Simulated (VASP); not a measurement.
**Driving VASP from ASE on Zr (Zirconium)**

Do ASE scripts that read Zr (Zirconium) from different structure formats give one answer, and do several routes find one equilibrium volume? All runs use LDA. Left out of this account: 1 further run (self-consistent run: a reference on another mesh). The start is a cell from a database of measured crystal structures.

Main program and level: VASP 6.6.1; LDA; plane waves and PAW (Zr_sv).

**1. Set-up**

The structure is hexagonal, space group P6_3/mmc (No. 194). The conventional cell has a = 3.232 Å, b = 3.232 Å, c = 5.147 Å, α = 90.00°, β = 90.00°, γ = 120.00°. Nearest to Zr lie 12 Zr at 3.18 to 3.23 Å.

As a file:

```
Zr
1.0
     3.23200    0.00000    0.00000
    -1.61600    2.79899    0.00000
     0.00000    0.00000    5.14700
Zr
2
Direct
  0.33333 0.66667 0.25000
  0.66667 0.33333 0.75000
```

**2. Total energy, forces and stress (LDA, through ASE)**

A single point through ASE, with the structure typed into the script.

Contents of run.py:

```python
import numpy as np
from ase.calculators.vasp import Vasp
from ase import Atoms
from ase.dft.bandgap import bandgap

atoms = Atoms(['Zr', 'Zr'],
              cell=[[3.232, 0.0, 0.0], [-1.616, 2.7989941, 0.0], [0.0, 0.0, 5.147]],
              scaled_positions=[[0.33333333, 0.66666667, 0.25], [0.66666667, 0.33333333, 0.75]],
              pbc=True)

calc = Vasp(
    xc='lda',
    pp='LDA',
    prec='Accurate',
    encut=400,
    ediff=1e-06,
    nelm=100,
    ismear=-1,
    sigma=0.05,
    lreal=False,
    algo='Normal',
    nbands=18,
    lasph=True,
    lorbit=11,
    lwave=False,
    lcharg=False,
    kpar=2,
    isif=2,
    pp_version='64',
    setups={'Zr': '_sv'},
    kpts=(14, 14, 8),
    gamma=True,
    txt='vasp.out',
)
atoms.calc = calc

print("energy (eV):", round(atoms.get_potential_energy(), 6))
print("Fermi level (eV):", round(calc.get_fermi_level(), 4))
print("forces (eV/A):")
print(np.round(atoms.get_forces(), 4))
print("stress (GPa, Voigt, tension positive):", np.round(atoms.get_stress() * 160.21766, 3))
gap, p1, p2 = bandgap(calc, direct=False)
print("gap on the mesh (eV):", round(gap, 4))
```

The projector-augmented-wave data sets are Zr_sv (LDA family, release 64).

Started as:

```
$ export ASE_VASP_COMMAND="mpirun -np 2 vasp_std"
$ python run.py
```

Log:

```text
energy (eV): -18.522922
Fermi level (eV): 8.8053
forces (eV/A):
[[ 0.  0.  0.]
 [-0. -0.  0.]]
stress (GPa, Voigt, tension positive): [ 6.382  6.382  5.791  0.    -0.     0.   ]
gap on the mesh (eV): 0.0
```

Elapsed: 50 s, on 2 MPI ranks of AMD EPYC 7R43, shared host; peak memory 0.28 GiB.

Lines that name or quote the potential files are left out of all logs, and their timing lines are given in words.

ASE turned this into the INCAR:

```
ENCUT = 400.000000
SIGMA = 0.050000
EDIFF = 1.00e-06
ALGO = Normal
PREC = Accurate
ISIF = 2
ISMEAR = -1
KPAR = 2
LORBIT = 11
NBANDS = 18
NELM = 100
LASPH = .TRUE.
LCHARG = .FALSE.
LWAVE = .FALSE.
LREAL = .FALSE.
```

The KPOINTS that ASE wrote:

```
KPOINTS created by Atomic Simulation Environment
0
Gamma
14 14 8
0 0 0
```

VASP's own log, vasp.out:

```text
[banner, memory and clock lines left out]
running    2 mpi-ranks, on    1 nodes
 distrk:  each k-point on    1 cores,    2 groups
 distr:  one band on    1 cores,    1 groups

 POSCAR found type information on POSCAR Zr
 POSCAR found :  1 types and       2 ions
 LDA part: xc-table for (Slater(with rela. corr.)+CA(PZ))
 , standard interpolation
 POSCAR, INCAR and KPOINTS ok, starting setup
 FFT: planning ... GRIDC
 FFT: planning ... GRID_SOFT
 FFT: planning ... GRID
 WAVECAR not read
 entering main loop
       N       E                     dE             d eps       ncg     rms          rms(c)
DAV:   1     0.180297477860E+03    0.18030E+03   -0.11852E+04  4336   0.109E+03
DAV:   2    -0.505542755817E+01   -0.18535E+03   -0.18249E+03  5102   0.344E+02
DAV:   3    -0.190421717074E+02   -0.13987E+02   -0.13860E+02  7956   0.654E+01
DAV:   4    -0.193186267745E+02   -0.27646E+00   -0.27626E+00  4992   0.101E+01
DAV:   5    -0.193273954488E+02   -0.87687E-02   -0.87645E-02  6534   0.119E+00    0.144E+01
DAV:   6    -0.186653693947E+02    0.66203E+00   -0.99825E-01  4680   0.751E+00    0.563E+00
DAV:   7    -0.185309836141E+02    0.13439E+00   -0.61147E-01  6264   0.497E+00    0.107E+00
DAV:   8    -0.185321706787E+02   -0.11871E-02   -0.29704E-02  6010   0.139E+00    0.277E-01
DAV:   9    -0.185323895708E+02   -0.21889E-03   -0.14700E-03  5486   0.329E-01    0.301E-02
DAV:  10    -0.185323789393E+02    0.10632E-04   -0.47023E-05  5926   0.387E-02    0.230E-02
DAV:  11    -0.185323798812E+02   -0.94190E-06   -0.66118E-06  4768   0.296E-02
   1 F= -.18532380E+02 E0= -.18522922E+02  d E =-.189160E-01
```

Parts of OUTCAR (step 2):

```text
ion  position               nearest neighbor table
   1  0.333  0.667  0.250-   2 3.18   2 3.18   2 3.18   2 3.18   2 3.18   2 3.18
   2  0.667  0.333  0.750-   1 3.18   1 3.18   1 3.18   1 3.18   1 3.18   1 3.18

  LATTYP: Found a hexagonal cell.
 ALAT       =     3.2320000000
 C/A-ratio  =     1.5925123762

 Subroutine GETGRP returns: Found 24 space group operations
 (whereof 12 operations were pure point group operations)

The static configuration has the point symmetry D_3d.
 The point group associated with its full space group is D_6h.

 Found    120 irreducible k-points:

   k-points           NKPTS =    120   k-points in BZ     NKDIM =    120   number of bands    NBANDS=     18

   dimension x,y,z NGX =    24 NGY =   24 NGZ =   36
   dimension x,y,z NGXF=    48 NGYF=   48 NGZF=   72

   ENCUT  =  400.0 eV  29.40 Ry    5.42 a.u.   5.27  5.27  8.39*2*pi/ulx,y,z

   NELECT =      24.0000    total number of electrons

 k-points in reciprocal lattice and weights: KPOINTS created by Atomic Simulation Env
   0.00000000  0.00000000  0.00000000       0.001
   0.07142857  0.00000000  0.00000000       0.004
   0.14285714 -0.00000000  0.00000000       0.004
   0.21428571  0.00000000  0.00000000       0.004
   0.28571429  0.00000000  0.00000000       0.004
   0.35714286  0.00000000  0.00000000       0.004
   0.42857143  0.00000000  0.00000000       0.004
   0.50000000  0.00000000  0.00000000       0.002
   0.07142857  0.07142857  0.00000000       0.004
[...]
0.28571429  0.28571429  0.50000000       0.004
   0.35714286  0.28571429  0.50000000       0.004

 average (electrostatic) potential at core
       1 -74.4877       2 -74.4877

 E-fermi :   8.8053

 k-point     1 :       0.0000    0.0000    0.0000
  band No.  band energies     occupation
    ...
      6     -17.4197      2.00000
      7     -17.4157      2.00000
      8     -17.4157      2.00000
      9       3.1637      2.00000
     10       5.7572      2.00000
     11       9.6210      0.00000
     12       9.6210      0.00000
     13       9.7769      0.00000
     14      10.0506      0.00000
     15      10.3115      0.00000
    ...

 k-point     2 :       0.0714    0.0000    0.0000
  band No.  band energies     occupation
    ...
      6     -17.4524      2.00000
      7     -17.4265      2.00000
      8     -17.4203      2.00000
      9       3.3077      2.00000
     10       5.8897      2.00000
     11       9.2603      0.00022
     12       9.7410      0.00000
     13       9.7541      0.00000
     14      10.0577      0.00000
     15      10.1935      0.00000
    ...

 k-point     3 :       0.1429   -0.0000    0.0000
  band No.  band energies     occupation
    ...
      7     -17.4473      2.00000
      8     -17.4340      2.00000
      9       3.7195      2.00000
     10       6.2448      2.00000
     11       8.7666      1.36888
     12       9.0346      0.02016
     13       9.8563      0.00000
     14      10.1464      0.00000
     15      10.4531      0.00000
     16      10.4687      0.00000
    ...

  Total       -1.8545946     -1.8545946     -1.6830806      0.0000000      0.0000000      0.0000000
  in kB      -63.8163673    -63.8163671    -57.9145894      0.0000000      0.0000000      0.0000000
  external PRESSURE =     -61.8491079 kB  Pullay stress =       0.0000000 kB

  energy-cutoff  :      400.00
  volume of cell :       46.56
      direct lattice vectors                 reciprocal lattice vectors
     3.232000000  0.000000000  0.000000000     0.309405941  0.178635603  0.000000000
    -1.616000000  2.798994100  0.000000000     0.000000000  0.357271207  0.000000000
     0.000000000  0.000000000  5.147000000     0.000000000  0.000000000  0.194287935

 POSITION                                       TOTAL-FORCE (eV/Angst)
 -----------------------------------------------------------------------------------
     -0.00000      1.86600      1.28675         0.000000      0.000000      0.000000
      1.61600      0.93300      3.86025        -0.000000     -0.000000      0.000000
 -----------------------------------------------------------------------------------
    total drift:                               -0.000010      0.000006     -0.000000

  FREE ENERGIE OF THE ION-ELECTRON SYSTEM (eV)
  ---------------------------------------------------
  free  energy   TOTEN  =       -18.5323798812 eV

  energy  without entropy=      -18.5134638835  energy(sigma->0) =      -18.52292188

 total charge
# of ion       s       p       d       tot
------------------------------------------
    1        2.237   5.957   1.646   9.840
    2        2.237   5.957   1.646   9.840
--------------------------------------------------
tot          4.474  11.914   3.293  19.681

[... 3 further parts left out ...]
```

At this level the cell is under a tension of 6.2 GPa, so at these settings it is away from equilibrium.

Numbers from this step:

```
SCF cycles              : 11
electrons               : 24
bands                   : 18
irreducible k-points    : 120
symmetry operations     : 24
free energy (TOTEN)     : -18.53 eV
energy at zero smearing : -18.52 eV
Fermi energy            : 8.805 eV
pressure                : -6.185 GPa
metallic                : yes
```

The pressure is -6.18 GPa and the largest force 0.000 eV/Å, so the cell is not at a minimum at these settings.

**3. A single point (LDA, through ASE)**

The single point through ASE, with the structure read from a CIF with its space group. The mesh changes to 9×9×5, so this is no clean test of the format.

Changes to run.py since step 2:

```diff
@@ -2,9 +2,6 @@
 from ase.calculators.vasp import Vasp
-from ase import Atoms
+from ase.io import read
 from ase.dft.bandgap import bandgap
 
-atoms = Atoms(['Zr', 'Zr'],
-              cell=[[3.232, 0.0, 0.0], [-1.616, 2.7989941, 0.0], [0.0, 0.0, 5.147]],
-              scaled_positions=[[0.33333333, 0.66666667, 0.25], [0.66666667, 0.33333333, 0.75]],
-              pbc=True)
+atoms = read('Zr.cif')
 
@@ -30,3 +27,3 @@
     setups={'Zr': '_sv'},
-    kpts=(14, 14, 8),
+    kpts=(9, 9, 5),
     gamma=True,
```

Contents of Zr.cif:

```cif
data_Zr
_cell_length_a 3.23200000
_cell_length_b 3.23200000
_cell_length_c 5.14700000
_cell_angle_alpha 90.00000000
_cell_angle_beta 90.00000000
_cell_angle_gamma 120.00000000
_space_group_name_H-M_alt 'P6_3/mmc'
_space_group_name_Hall '-P 6c 2c'
_space_group_IT_number 194
loop_
_space_group_symop_operation_xyz
'x,y,z'
'-x,-y,-z'
'x-y,x,z+1/2'
'-x+y,-x,-z+1/2'
'-y,x-y,z'
'y,-x+y,-z'
'-x,-y,z+1/2'
'x,y,-z+1/2'
'-x+y,-x,z'
'x-y,x,-z'
'y,-x+y,z+1/2'
'-y,x-y,-z+1/2'
'-y,-x,-z+1/2'
'y,x,z+1/2'
'-x,-x+y,-z'
'x,x-y,z'
'-x+y,y,-z+1/2'
'x-y,-y,z+1/2'
'y,x,-z'
'-y,-x,z'
'x,x-y,-z+1/2'
'-x,-x+y,z+1/2'
'x-y,-y,-z'
'-x+y,y,z'
loop_
_atom_site_label
_atom_site_type_symbol
_atom_site_symmetry_multiplicity
_atom_site_Wyckoff_symbol
_atom_site_fract_x
_atom_site_fract_y
_atom_site_fract_z
_atom_site_occupancy
Zr1 Zr 2 c 0.3333333333 0.6666666667 0.2500000000 1
```

Log:

```text
energy (eV): -18.528713
Fermi level (eV): 8.8024
forces (eV/A):
[[ 0. -0.  0.]
 [-0.  0.  0.]]
stress (GPa, Voigt, tension positive): [ 6.47   6.47   5.585 -0.    -0.     0.   ]
gap on the mesh (eV): 0.0
```

Wall time 23 s (2 MPI ranks); peak memory 0.21 GiB.

The INCAR that ASE wrote:

```
ENCUT = 400.000000
SIGMA = 0.050000
EDIFF = 1.00e-06
ALGO = Normal
PREC = Accurate
ISIF = 2
ISMEAR = -1
KPAR = 2
LORBIT = 11
NBANDS = 18
NELM = 100
LASPH = .TRUE.
LCHARG = .FALSE.
LWAVE = .FALSE.
LREAL = .FALSE.
```

The KPOINTS that ASE wrote:

```
KPOINTS created by Atomic Simulation Environment
0
Gamma
9 9 5
0 0 0
```

vasp.out:

```text
[... set-up lines as in an earlier step ...]
 entering main loop
       N       E                     dE             d eps       ncg     rms          rms(c)
DAV:   1     0.179937524451E+03    0.17994E+03   -0.11822E+04  1296   0.110E+03
DAV:   2    -0.583445923619E+01   -0.18577E+03   -0.18297E+03  1566   0.341E+02
DAV:   3    -0.190103995352E+02   -0.13176E+02   -0.13083E+02  2332   0.648E+01
DAV:   4    -0.193275322630E+02   -0.31713E+00   -0.31681E+00  1576   0.101E+01
DAV:   5    -0.193333904029E+02   -0.58581E-02   -0.58570E-02  1928   0.108E+00    0.144E+01
DAV:   6    -0.186712587499E+02    0.66213E+00   -0.99830E-01  1402   0.751E+00    0.564E+00
DAV:   7    -0.185362452173E+02    0.13501E+00   -0.61165E-01  1882   0.498E+00    0.107E+00
DAV:   8    -0.185373705071E+02   -0.11253E-02   -0.29973E-02  1794   0.140E+00    0.270E-01
DAV:   9    -0.185375845222E+02   -0.21402E-03   -0.14412E-03  1676   0.323E-01    0.293E-02
DAV:  10    -0.185375725454E+02    0.11977E-04   -0.45982E-05  1732   0.397E-02    0.228E-02
DAV:  11    -0.185375734510E+02   -0.90561E-06   -0.65839E-06  1476   0.295E-02
   1 F= -.18537573E+02 E0= -.18528713E+02  d E =-.177204E-01
```

From OUTCAR (step 3):

```text
 Found     36 irreducible k-points:

   k-points           NKPTS =     36   k-points in BZ     NKDIM =     36   number of bands    NBANDS=     18

   NELECT =      24.0000    total number of electrons

 E-fermi :   8.8024

 k-point     1 :       0.0000    0.0000    0.0000
  band No.  band energies     occupation
    ...
      6     -17.4213      2.00000
      7     -17.4173      2.00000
      8     -17.4173      2.00000
      9       3.1635      2.00000
     10       5.7574      2.00000
     11       9.6206      0.00000
     12       9.6206      0.00000
     13       9.7760      0.00000
     14      10.0500      0.00000
     15      10.3111      0.00000
    ...

 k-point     2 :       0.1111    0.0000    0.0000
  band No.  band energies     occupation
    ...
      6     -17.5033      2.00000
      7     -17.4379      2.00000
      8     -17.4284      2.00000
      9       3.5062      2.00000
     10       6.0664      2.00000
     11       8.9880      0.04765
     12       9.3709      0.00002
     13       9.9406      0.00000
     14      10.0051      0.00000
     15      10.2883      0.00000
    ...

  Total       -1.8801642     -1.8801642     -1.6229922     -0.0000000      0.0000000      0.0000000
  in kB      -64.6962117    -64.6962117    -55.8469583     -0.0000000      0.0000000      0.0000000
  external PRESSURE =     -61.7464605 kB  Pullay stress =       0.0000000 kB

  energy-cutoff  :      400.00
  volume of cell :       46.56
      direct lattice vectors                 reciprocal lattice vectors
     3.232000000  0.000000000  0.000000000     0.309405941  0.178635603  0.000000000
    -1.616000000  2.798994105  0.000000000     0.000000000  0.357271206  0.000000000
     0.000000000  0.000000000  5.147000000     0.000000000  0.000000000  0.194287935

 POSITION                                       TOTAL-FORCE (eV/Angst)
 -----------------------------------------------------------------------------------
     -0.00000      1.86600      1.28675         0.000000     -0.000000      0.000000
      1.61600      0.93300      3.86025        -0.000000      0.000000      0.000000
 -----------------------------------------------------------------------------------
    total drift:                               -0.000000      0.000000     -0.000000

  FREE ENERGIE OF THE ION-ELECTRON SYSTEM (eV)
  ---------------------------------------------------
  free  energy   TOTEN  =       -18.5375734510 eV

  energy  without entropy=      -18.5198530608  energy(sigma->0) =      -18.52871326

 total charge
# of ion       s       p       d       tot
------------------------------------------
    1        2.237   5.957   1.646   9.840
    2        2.237   5.957   1.646   9.840
--------------------------------------------------
tot          4.475  11.914   3.291  19.680

[... 6 parts as in an earlier step ...]

[... 6 further parts left out ...]
```

The k-mesh is coarse for a metal.

This step gave:

| Property | Result |
| --- | --- |
| irreducible k-points | 36 |
| free energy (TOTEN) | -18.54 eV |
| energy at zero smearing | -18.53 eV |
| Fermi energy | 8.802 eV |
| pressure | -6.175 GPa |

The energy lies -2.90 meV an atom from the first script, on another mesh.

[end of part 1 of 3]

[Lines on the potential files, build, host, timing and source positions are cut from VASP's logs without a mark.]

[Logs are printed without paths, hosts, clocks, repeated set-up lines and the standing remarks that a program may print on its own settings, such as how far it seeks lower states.]

[Hosts, paths, dates, database ids (printed as entryN), source tags and the programs' standing remarks are cut or masked in the printed files.]

[A measured line is paired with the nearest computed mode of its activity, which favours agreement.]

[In band tables of VASP the shares of atoms and orbitals are scaled to a sum of 1 inside the atoms' spheres.]
